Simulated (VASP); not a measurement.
# From VASP inputs to the unnamed code: BeGeP$_{2}$ (distorted II-IV-V2 ordering on zincblende lattice)

INCAR

```
ENCUT = 520
LCHARG = .FALSE.
SIGMA = 0.02
LASPH = .TRUE.
EDIFF = 1E-7
ISMEAR = -1
NELM = 120
LWAVE = .FALSE.
ISIF = 2
NBANDS = 21
NSW = 0
PREC = Accurate
LREAL = .FALSE.
IBRION = -1
GGA = CA
```

KPOINTS

```
KPOINTS created by Atomic Simulation Environment
0
Gamma
6 6 6
0 0 0
```

POSCAR

```
Be Ge P
 1.0000000000000000
     2.0318000000000001    0.9285000000000000    6.0728999999999997
    -1.6900999999999999    0.9805000000000000    5.9587000000000003
     0.2159000000000000   -2.1768000000000001    6.0632999999999999
 Be  Ge  P
   1   1   2
Cartesian
 -1.5858873400000000  0.9105208600000001  6.0400225600000006
  0.2728783400000000 -0.2894294100000000  8.8621938900000004
  0.2438419700000000 -0.1546832200000000  6.5356151000000002
  0.5421580600000000 -0.2620940700000000 16.0080077699999990
```

VASP ran with the recommended LDA PAW datasets (26 valence electrons in the cell).

Translate these files to an unnamed-code input.



```yaml
crystal:
  lattice:
    - [2.0318, 0.9285, 6.0729]
    - [-1.6901, 0.9805, 5.9587]
    - [0.2159, -2.1768, 6.0633]
  atoms:
    - { symbol: Be, position: [0.0206, 0.9664, 0.0258] }
    - { symbol: Ge, position: [0.4637, 0.465, 0.5402] }
    - { symbol: P, position: [0.3631, 0.3407, 0.3794] }
    - { symbol: P, position: [0.8937, 0.8676, 0.8924] }
kpoints:
  mp_grid: { grid: [6, 6, 6] }
hamiltonian:
  xc: lda
scf:
  occupations: { method: fermi_dirac, width: 0.02 }
  n_extra_bands: 5
output:
  forces: true
  stress: true
  eigenvalues: true
```

Other inputs would serve too.

```tsv
	VASP	unnamed code
gap between bands v and c on the k mesh	-0.72 eV (bands overlap: a metal)	-0.73 eV (bands overlap: a metal)
least direct gap on the k mesh	0.25 eV	0.23 eV
pressure	-3.4 GPa	-3.5 GPa
largest force	1.49 eV/Å	1.49 eV/Å
```

Datasets and cutoffs are each program's own. VASP's cell holds 26 valence electrons and the unnamed code's 26. LDA means the Perdew–Zunger form with relativistic exchange in VASP and the Perdew–Wang form in the unnamed code. The unnamed code's stress includes a Pulay correction; VASP's doesn't.

Run time: the LDA single point behind this (4 atoms in its input) took 7.5 min (wall time) on one MPI rank of Intel Xeon Platinum 8488C. The command was `mpirun -np 1 vasp_std`. The host was shared, so the time is rough.
